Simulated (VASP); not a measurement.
Method: PBEsol GGA, VASP's PBE PAW potentials (set 64) (plane waves; VASP 6.6.1).

Input for VASP

**INCAR**
```
SYSTEM=Ho
ICHARG=11   # fixed density
EDIFF=1E-7   # SCF stop (eV)
LWAVE=F
SIGMA=0.05   # width (eV)
PREC=Accurate
GGA=PS
LMAXMIX=6
ENCUT=520
LASPH=T
LCHARG=F
NELM=100   # most electronic steps
LREAL=F
LORBIT=11   # lm-projected
ALGO=Normal   # blocked Davidson
ISMEAR=0   # Gaussian
```

### POSCAR
```
Ho
1
    1.7739990783    -3.0726565892     0.0000000000
    1.7739990783     3.0726565892     0.0000000000
    0.0000000000     0.0000000000     5.4474511488
Ho
2
Direct
  0.3333330000   0.6666670000   0.2500000000
  0.6666670000   0.3333330000   0.7500000000
```

**KPOINTS**
```
k-points along high-symmetry lines
10
Line-mode
Reciprocal
  0.000000   0.000000   0.000000 ! GAMMA
 -0.000000   0.500000   0.000000 ! M

 -0.000000   0.500000   0.000000 ! M
 -0.333333   0.666667   0.000000 ! K

 -0.333333   0.666667   0.000000 ! K
  0.000000   0.000000   0.000000 ! GAMMA

  0.000000   0.000000   0.000000 ! GAMMA
  0.000000   0.000000   0.500000 ! A

  0.000000   0.000000   0.500000 ! A
 -0.000000   0.500000   0.500000 ! L

 -0.000000   0.500000   0.500000 ! L
 -0.333333   0.666667   0.500000 ! H

 -0.333333   0.666667   0.500000 ! H
  0.000000   0.000000   0.500000 ! A

 -0.000000   0.500000   0.500000 ! L
 -0.000000   0.500000   0.000000 ! M

 -0.333333   0.666667   0.500000 ! H
 -0.333333   0.666667   0.000000 ! K
```

POTCAR, in this order: Ho_3 (PBE.64 set). Program: vasp_std. Read from the step before: CHGCAR.

The resulting files:

OSZICAR:
```
       N       E                     dE             d eps       ncg     rms          rms(c)
DAV:   1     0.926769541587E+02    0.92677E+02   -0.82937E+03  2622   0.130E+03
DAV:   2    -0.439208440803E+01   -0.97069E+02   -0.95214E+02  3295   0.558E+02
DAV:   3    -0.997907334372E+01   -0.55870E+01   -0.52788E+01  3909   0.102E+02
DAV:   4    -0.101940549851E+02   -0.21498E+00   -0.20023E+00  4011   0.123E+01
DAV:   5    -0.101991309654E+02   -0.50760E-02   -0.49958E-02  3896   0.219E+00
DAV:   6    -0.101992783188E+02   -0.14735E-03   -0.14690E-03  3948   0.303E-01
DAV:   7    -0.101992840238E+02   -0.57049E-05   -0.57021E-05  3905   0.575E-02
DAV:   8    -0.101992843176E+02   -0.29384E-06   -0.29408E-06  3561   0.912E-03
DAV:   9    -0.101992843333E+02   -0.15682E-07   -0.15673E-07  2561   0.221E-03
   1 F= -.10199284E+02 E0= -.10196497E+02  d E =-.557437E-02
```

### OUTCAR
```
 val. band max:        3.1504961026   @ k =   0.0000   0.3889   0.0000

 cond. band min:       3.1693491159   @ k =   0.0000   0.5000   0.5000



 k-point     1 :       0.0000    0.0000    0.0000
  band No.  band energies     occupation
      1     -21.1650      2.00000
      2     -20.5300      2.00000
      3     -20.5300      2.00000
      4     -20.3959      2.00000
      5     -20.3959      2.00000
      6     -20.3270      2.00000
      7      -2.3175      2.00000
      8       0.8111      2.00000
      9       4.5733      0.00000
     10       4.9501      0.00000
     11       4.9512      0.00000
     12       5.5591      0.00000
     13       5.7492      0.00000

 k-point     2 :       0.0000    0.0556    0.0000
  band No.  band energies     occupation
      1     -21.1576      2.00000
      2     -20.5443      2.00000
      3     -20.5352      2.00000
      4     -20.4113      2.00000
      5     -20.3975      2.00000
      6     -20.3309      2.00000
      7      -2.2401      2.00000
      8       0.8854      2.00000
      9       4.4688      0.00000
     10       4.7362      0.00000
     11       5.0232      0.00000
     12       5.6538      0.00000
     13       5.7299      0.00000

 k-point     3 :       0.0000    0.1111    0.0000
  band No.  band energies     occupation
      1     -21.1358      2.00000
      2     -20.5853      2.00000
      3     -20.5497      2.00000
      4     -20.4550      2.00000
      5     -20.4022      2.00000
      6     -20.3426      2.00000
      7      -2.0129      2.00000
      8       1.0983      2.00000
      9       4.1804      0.00000
     10       4.3332      0.00000
     11       5.2415      0.00000
     12       5.4127      0.00000
     13       5.8374      0.00000

 k-point     4 :       0.0000    0.1667    0.0000
  band No.  band energies     occupation
      1     -21.1008      2.00000
      2     -20.6484      2.00000
      3     -20.5713      2.00000
      4     -20.5203      2.00000
...
```

The 4f electrons are frozen in the core of the lanthanide potential, so the 4f levels and their magnetism are missing, and the run isn't spin-polarised. Ho is a metal: the band maximum and minimum printed above don't mark a gap, since bands cross the Fermi level along the path. The density is held fixed in this step, so its total energy and stress have no physical meaning.

The crystal is elemental Ho in the hcp structure. It was relaxed first.
